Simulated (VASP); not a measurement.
These are PBEsol GGA, VASP's PBE PAW potentials (set 64) (plane waves; VASP 6.6.1) values and carry that method's errors.

VASP input:

### INCAR
```
! general
SYSTEM   = Na2O
PREC     = Accurate
ENCUT    = 520
LREAL    = .False.
LASPH    = .True.

! electronic loop
EDIFF    = 1E-8
NELM     = 100
ALGO     = Normal

! smearing
ISMEAR   = 0
SIGMA    = 0.01

! functional
GGA      = PS

! ions
IBRION   = 8
NSW      = 1

! output
LWAVE    = .False.
LCHARG   = .False.

! other
LEPSILON = .True.
```

File KPOINTS:
```
Automatic mesh
0
Gamma
8 8 8
0 0 0
```

POSCAR:
```
Na2O
1
    0.0000000000     2.7658664290     2.7658664290
    2.7658664290    -0.0000000000     2.7658664290
    2.7658664290     2.7658664290     0.0000000000
Na O
2 1
Direct
  0.2500000000   0.2500000000   0.2500000000
  0.7500000000   0.7500000000   0.7500000000
  0.0000000000   0.0000000000   0.0000000000
```

POTCAR, in this order: Na_pv O (PBE.64 set). Program: vasp_std.

Output of the run:

File OSZICAR:
```
...
 Linear response to external field (no local field effect), progress :
  Direction:   3
       N       E                     dE             d eps       ncg     rms          rms(c)
RMM:   1    -0.132199869335E+00   -0.13220E+00   -0.98197E-02   962   0.664E+00
RMM:   2    -0.229018922772E+00   -0.96819E-01   -0.26717E-02  1400   0.122E+00
RMM:   3    -0.230005964523E+00   -0.98704E-03   -0.13079E-03  1453   0.267E-01
RMM:   4    -0.230033544115E+00   -0.27580E-04   -0.48017E-05  1432   0.504E-02
RMM:   5    -0.230034280725E+00   -0.73661E-06   -0.21668E-06  1421   0.112E-02
RMM:   6    -0.230034335695E+00   -0.54970E-07   -0.17876E-07  1402   0.359E-03
RMM:   7    -0.230034348757E+00   -0.13062E-07   -0.33790E-08  1261   0.107E-03
RMM:   8    -0.230034347562E+00    0.11950E-08    0.38902E-09   905   0.414E-04
 Linear response to external field, progress :
  Direction:   1
       N       E                     dE             d eps       ncg     rms          rms(c)
RMM:   1    -0.108592519117E+00   -0.10859E+00    0.33994E-01  1885   0.688E+00
RMM:   2    -0.268117816040E+00   -0.15953E+00    0.21101E-02  2781   0.145E+00    0.750E-01
RMM:   3    -0.270266301227E+00   -0.21485E-02   -0.79764E-03  2701   0.661E-01    0.444E-01
RMM:   4    -0.288464370244E+00   -0.18198E-01   -0.98270E-03  2653   0.807E-01    0.540E-02
RMM:   5    -0.292111351851E+00   -0.36470E-02   -0.56985E-04  2929   0.243E-01    0.213E-02
RMM:   6    -0.292136962970E+00   -0.25611E-04   -0.32863E-05  2823   0.488E-02    0.351E-03
RMM:   7    -0.292300661909E+00   -0.16370E-03   -0.35464E-06  2834   0.144E-02    0.128E-03
RMM:   8    -0.292297681670E+00    0.29802E-05   -0.98702E-07  2885   0.546E-03    0.220E-04
RMM:   9    -0.292292382250E+00    0.52994E-05   -0.25365E-07  2812   0.152E-03    0.858E-05
RMM:  10    -0.292286898894E+00    0.54834E-05   -0.11911E-07  2818   0.600E-04    0.212E-05
RMM:  11    -0.292287396784E+00   -0.49789E-06   -0.19682E-08  1824   0.238E-04    0.119E-05
RMM:  12    -0.292287607247E+00   -0.21046E-06   -0.19681E-08  1247   0.132E-04    0.330E-06
 Linear response to external field, progress :
  Direction:   2
       N       E                     dE             d eps       ncg     rms          rms(c)
RMM:   1    -0.105528371908E+00   -0.10553E+00    0.37058E-01  1881   0.689E+00
RMM:   2    -0.268096926677E+00   -0.16257E+00    0.21610E-02  2778   0.146E+00    0.750E-01
RMM:   3    -0.270269935389E+00   -0.21730E-02   -0.79469E-03  2705   0.659E-01    0.444E-01
RMM:   4    -0.288463952548E+00   -0.18194E-01   -0.97838E-03  2658   0.807E-01    0.540E-02
RMM:   5    -0.292124066525E+00   -0.36601E-02   -0.57469E-04  2931   0.244E-01    0.213E-02
RMM:   6    -0.292141051641E+00   -0.16985E-04   -0.33045E-05  2815   0.489E-02    0.351E-03
RMM:   7    -0.292290525069E+00   -0.14947E-03   -0.29210E-06  2839   0.142E-02    0.131E-03
RMM:   8    -0.292300749248E+00   -0.10224E-04   -0.57762E-07  2883   0.552E-03    0.207E-04
RMM:   9    -0.292295023767E+00    0.57255E-05   -0.21491E-07  2818   0.149E-03    0.138E-04
RMM:  10    -0.292286947724E+00    0.80760E-05   -0.11756E-07  2815   0.820E-04    0.370E-05
RMM:  11    -0.292287205887E+00   -0.25816E-06   -0.22279E-08  2309   0.297E-04    0.136E-05
RMM:  12    -0.292287382889E+00   -0.17700E-06   -0.32157E-09  1255   0.136E-04    0.713E-06
 Linear response to external field, progress :
  Direction:   3
       N       E                     dE             d eps       ncg     rms          rms(c)
RMM:   1    -0.105693512860E+00   -0.10569E+00    0.36893E-01  1885   0.689E+00
RMM:   2    -0.268152575386E+00   -0.16246E+00    0.21160E-02  2780   0.146E+00    0.750E-01
RMM:   3    -0.270270284661E+00   -0.21177E-02   -0.79398E-03  2701   0.659E-01    0.444E-01
RMM:   4    -0.288464273773E+00   -0.18194E-01   -0.97842E-03  2652   0.807E-01    0.540E-02
RMM:   5    -0.292124386574E+00   -0.36601E-02   -0.57479E-04  2931   0.244E-01    0.213E-02
RMM:   6    -0.292141020559E+00   -0.16634E-04   -0.33038E-05  2813   0.488E-02    0.351E-03
RMM:   7    -0.292290520637E+00   -0.14950E-03   -0.29209E-06  2838   0.142E-02    0.131E-03
RMM:   8    -0.292300748175E+00   -0.10228E-04   -0.57713E-07  2883   0.552E-03    0.207E-04
RMM:   9    -0.292295007504E+00    0.57407E-05   -0.21407E-07  2812   0.149E-03    0.138E-04
RMM:  10    -0.292286927431E+00    0.80801E-05   -0.11542E-07  2820   0.820E-04    0.369E-05
RMM:  11    -0.292287188493E+00   -0.26106E-06   -0.32525E-08  2305   0.297E-04    0.136E-05
RMM:  12    -0.292287365713E+00   -0.17722E-06   -0.23205E-09  1253   0.136E-04    0.712E-06
 Linear response DOF=           2
 Linear response progress:
  Degree of freedom:   1/  2
       N       E                     dE             d eps       ncg     rms          rms(c)
RMM:   1    -0.157901376256E+00   -0.15790E+00   -0.22465E-01  2850   0.775E+00
RMM:   2    -0.161636452197E+00   -0.37351E-02   -0.17519E-02  4237   0.144E+00    0.250E-02
RMM:   3    -0.162042178398E+00   -0.40573E-03   -0.28616E-03  4808   0.441E-01    0.121E-02
RMM:   4    -0.162055987357E+00   -0.13809E-04   -0.87834E-05  5471   0.928E-02    0.761E-03
RMM:   5    -0.162064075827E+00   -0.80885E-05   -0.50188E-06  4998   0.229E-02    0.126E-03
RMM:   6    -0.162062936716E+00    0.11391E-05   -0.57081E-07  5424   0.670E-03    0.531E-04
RMM:   7    -0.162059768242E+00    0.31685E-05   -0.12642E-07  4911   0.222E-03    0.156E-04
RMM:   8    -0.162058690589E+00    0.10777E-05   -0.45649E-08  5332   0.766E-04    0.682E-05
RMM:   9    -0.162058115827E+00    0.57476E-06    0.20866E-08  5069   0.310E-04    0.122E-05
RMM:  10    -0.162058000242E+00    0.11559E-06    0.30339E-08  5484   0.155E-04    0.806E-06
RMM:  11    -0.162058064755E+00   -0.64513E-07    0.19607E-08  5235   0.863E-05    0.197E-06
RMM:  12    -0.162058060349E+00    0.44056E-08    0.11659E-08  5040   0.511E-05    0.605E-07
 Linear response progress:
  Degree of freedom:   2/  2
       N       E                     dE             d eps       ncg     rms          rms(c)
RMM:   1    -0.367602009733E+00   -0.36760E+00    0.32495E-01  2913   0.335E+00
RMM:   2    -0.361499047158E+00    0.61030E-02   -0.66716E-03  2652   0.684E-01    0.963E-02
RMM:   3    -0.362514232403E+00   -0.10152E-02   -0.62074E-04  2735   0.192E-01    0.552E-02
RMM:   4    -0.363999590227E+00   -0.14854E-02   -0.44652E-04  2466   0.154E-01    0.138E-02
RMM:   5    -0.363933977644E+00    0.65613E-04   -0.23826E-05  2888   0.497E-02    0.364E-03
RMM:   6    -0.363807535314E+00    0.12644E-03   -0.23515E-06  2546   0.143E-02    0.132E-03
RMM:   7    -0.363832488779E+00   -0.24953E-04   -0.29407E-07  2614   0.571E-03    0.298E-04
RMM:   8    -0.363830763053E+00    0.17257E-05   -0.64380E-08  2991   0.197E-03    0.102E-04
RMM:   9    -0.363827645756E+00    0.31173E-05   -0.82042E-09  2593   0.627E-04    0.519E-05
RMM:  10    -0.363829252418E+00   -0.16067E-05   -0.67963E-10  2689   0.253E-04    0.165E-05
RMM:  11    -0.363829415358E+00   -0.16294E-06   -0.23881E-10  2787   0.756E-05    0.572E-06
RMM:  12    -0.363829278966E+00    0.13639E-06   -0.28165E-10  2980   0.363E-05    0.231E-06
RMM:  13    -0.363829293944E+00   -0.14978E-07    0.11633E-09  2762   0.104E-05    0.307E-07
RMM:  14    -0.363829300103E+00   -0.61589E-08   -0.26796E-09  1931   0.380E-06    0.255E-07
 Linear response finished
```

### OUTCAR
```
------------------------ aborting loop because EDIFF is reached ----------------------------------------

 HEAD OF MICROSCOPIC STATIC DIELECTRIC TENSOR (INDEPENDENT PARTICLE, excluding Hartree and local field effects)
 ------------------------------------------------------
           3.352946    -0.000000     0.000000
          -0.000000     3.352946    -0.000000
           0.000000     0.000000     3.352946
 ------------------------------------------------------

 MACROSCOPIC STATIC DIELECTRIC TENSOR (including local field effects in DFT)
 ------------------------------------------------------
           3.247708     0.000000    -0.000000
           0.000000     3.247708     0.000000
           0.000000    -0.000000     3.247708
 ------------------------------------------------------

 PIEZOELECTRIC TENSOR (including local field effects)  for field in x, y, z        (e  Angst)
          XX          YY          ZZ          XY          YZ          ZX
  --------------------------------------------------------------------------------
  x     0.00000     0.00000     0.00000     0.00000     0.00000     0.00000
  y     0.00000     0.00000     0.00000     0.00000     0.00000     0.00000
  z     0.00000     0.00000     0.00000     0.00000     0.00000     0.00000

 PIEZOELECTRIC TENSOR (including local field effects)  for field in x, y, z        (C/m^2)
          XX          YY          ZZ          XY          YZ          ZX
  --------------------------------------------------------------------------------
  x     0.00000     0.00000     0.00000     0.00000     0.00000     0.00000
  y     0.00000     0.00000     0.00000     0.00000     0.00000     0.00000
  z     0.00000     0.00000     0.00000     0.00000     0.00000     0.00000

 BORN EFFECTIVE CHARGES (including local field effects) (in |e|, cummulative output)
 ---------------------------------------------------------------------------------
 ion    1
    1     0.90009     0.00000     0.00000
    2     0.00000     0.90009     0.00000
    3     0.00000     0.00000     0.90009
 ion    2
    1     0.90009     0.00000     0.00000
    2     0.00000     0.90009     0.00000
    3     0.00000     0.00000     0.90009
 ion    3
    1    -1.80018     0.00000     0.00000
    2     0.00000    -1.80018     0.00000
    3     0.00000     0.00000    -1.80018

   1 f  =    8.454008 THz    53.118101 2PiTHz  281.995365 cm-1    34.962953 meV
             X         Y         Z           dx          dy          dz
      1.382933  1.382933  1.382933     0.355266   -0.066481    0.000000
      4.148800  4.148800  4.148800     0.355266   -0.066481   -0.000000
      0.000000  0.000000  0.000000    -0.844831    0.158093    0.000000

   2 f  =    8.454008 THz    53.118101 2PiTHz  281.995365 cm-1    34.962953 meV
             X         Y         Z           dx          dy          dz
      1.382933  1.382933  1.382933     0.000000    0.000000   -0.361433
      4.148800  4.148800  4.148800     0.000000    0.000000   -0.361433
      0.000000  0.000000  0.000000     0.000000    0.000000    0.859495

   3 f  =    8.454008 THz    53.118101 2PiTHz  281.995365 cm-1    34.962953 meV
             X         Y         Z           dx          dy          dz
      1.382933  1.382933  1.382933    -0.066481   -0.355266   -0.000000
      4.148800  4.148800  4.148800    -0.066481   -0.355266    0.000000
      0.000000  0.000000  0.000000     0.158093    0.844831    0.000000

   4 f  =    7.240772 THz    45.495114 2PiTHz  241.526164 cm-1    29.945414 meV
             X         Y         Z           dx          dy          dz
      1.382933  1.382933  1.382933    -0.127013    0.417890   -0.556089
      4.148800  4.148800  4.148800     0.127013   -0.417890    0.556089
      0.000000  0.000000  0.000000    -0.000000   -0.000000    0.000000

   5 f  =    7.240772 THz    45.495114 2PiTHz  241.526164 cm-1    29.945414 meV
             X         Y         Z           dx          dy          dz
      1.382933  1.382933  1.382933     0.676548    0.205629    0.000000
      4.148800  4.148800  4.148800    -0.676548   -0.205629   -0.000000
      0.000000  0.000000  0.000000    -0.000000    0.000000    0.000000

   6 f  =    7.240772 THz    45.495114 2PiTHz  241.526164 cm-1    29.945414 meV
             X         Y         Z           dx          dy          dz
      1.382933  1.382933  1.382933     0.161713   -0.532057   -0.436766
      4.148800  4.148800  4.148800    -0.161713    0.532057    0.436766
      0.000000  0.000000  0.000000     0.000000   -0.000000    0.000000

   7 f/i=    0.030078 THz     0.188985 2PiTHz    1.003289 cm-1     0.124392 meV
             X         Y         Z           dx          dy          dz
      1.382933  1.382933  1.382933    -0.047352   -0.605908    0.000000
      4.148800  4.148800  4.148800    -0.047352   -0.605908    0.000000
      0.000000  0.000000  0.000000    -0.039825   -0.509590    0.000000

   8 f/i=    0.030078 THz     0.188985 2PiTHz    1.003289 cm-1     0.124392 meV
             X         Y         Z           dx          dy          dz
      1.382933  1.382933  1.382933     0.000000    0.000000    0.607755
      4.148800  4.148800  4.148800     0.000000    0.000000    0.607755
      0.000000  0.000000  0.000000     0.000000    0.000000    0.511144

   9 f/i=    0.030078 THz     0.188985 2PiTHz    1.003289 cm-1     0.124392 meV
             X         Y         Z           dx          dy          dz
      1.382933  1.382933  1.382933     0.605908   -0.047352    0.000000
      4.148800  4.148800  4.148800     0.605908   -0.047352   -0.000000
      0.000000  0.000000  0.000000     0.509590   -0.039825    0.000000

 MACROSCOPIC STATIC DIELECTRIC TENSOR IONIC CONTRIBUTION
 ------------------------------------------------------
           3.987263     0.000000    -0.000000
           0.000000     3.987263     0.000000
          -0.000000     0.000000     3.987263
 ------------------------------------------------------

 ELASTIC MODULI CONTR FROM IONIC RELAXATION (kBar)
 Direction    XX          YY          ZZ          XY          YZ          ZX
 --------------------------------------------------------------------------------
 XX          -0.0000     -0.0000     -0.0000     -0.0000     -0.0000      0.0000
...
```
(Selected blocks of OUTCAR.)

The dielectric response may not be converged in the k-mesh; for small gaps it tends to come out too large.

The compound is Na2O in the antifluorite structure. It was relaxed first.
